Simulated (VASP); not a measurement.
These are PBE GGA, VASP's PBE PAW potentials (set 64) (plane waves; VASP 6.6.1) values and carry that method's errors.

The input files of a VASP run:

File KPOINTS:
```
Automatic mesh
0
Gamma
9 9 5
0 0 0
```

**INCAR**
```
# general
SYSTEM  = Y
PREC    = Accurate
ENCUT   = 400
LREAL   = F
LASPH   = T

# electronic loop
EDIFF   = 1E-6
NELM    = 100
ALGO    = Normal
LMAXMIX = 4

# smearing
ISMEAR  = 1
SIGMA   = 0.1

# functional
GGA     = PE

# ions
IBRION  = 2
NSW     = 40
ISIF    = 2
EDIFFG  = -0.01

# output
LWAVE   = F
LCHARG  = F
```

POSCAR:
```
Y
1.0
  1.8250000000  -3.1609930000   0.0000000000
  1.8250000000   3.1609930000   0.0000000000
  0.0000000000   0.0000000000   5.7300000000
Y
2
direct
  0.3583008052   0.7074526194   0.2500000000
  0.6666670000   0.3333330000   0.7500000000
```

POTCAR, in this order: Y_sv (PBE.64 set). Program: vasp_std.

What does the run give for the energy per atom (σ→0), band gap (on the k-mesh)?

The energy per atom (σ→0) is -6.431 eV/atom and the band gap (on the k-mesh) comes out as none (metal, semimetal or under 0.01 eV).

**OSZICAR**
```
...
DAV:   1    -0.128556103585E+02    0.53257E-02   -0.13431E+00  3690   0.110E+01    0.180E-01
DAV:   2    -0.128619675731E+02   -0.63572E-02   -0.67374E-02  4565   0.192E+00    0.174E-01
DAV:   3    -0.128619376387E+02    0.29934E-04   -0.11183E-03  5002   0.235E-01    0.135E-01
DAV:   4    -0.128617810096E+02    0.15663E-03   -0.49692E-04  6096   0.271E-01    0.258E-02
DAV:   5    -0.128617831759E+02   -0.21663E-05   -0.71703E-05  4502   0.758E-02    0.162E-02
DAV:   6    -0.128617830443E+02    0.13165E-06   -0.11881E-05  5210   0.405E-02    0.580E-03
DAV:   7    -0.128617828921E+02    0.15222E-06   -0.14180E-06  2125   0.132E-02
   5 F= -.12861783E+02 E0= -.12861608E+02  d E =-.111644E-01
```

The compound is Y in the hcp structure. In the starting cell atoms are displaced from their ideal sites. This run relaxes the ions in a fixed cell. Symmetry was kept, so distortions that lower it aren't found.
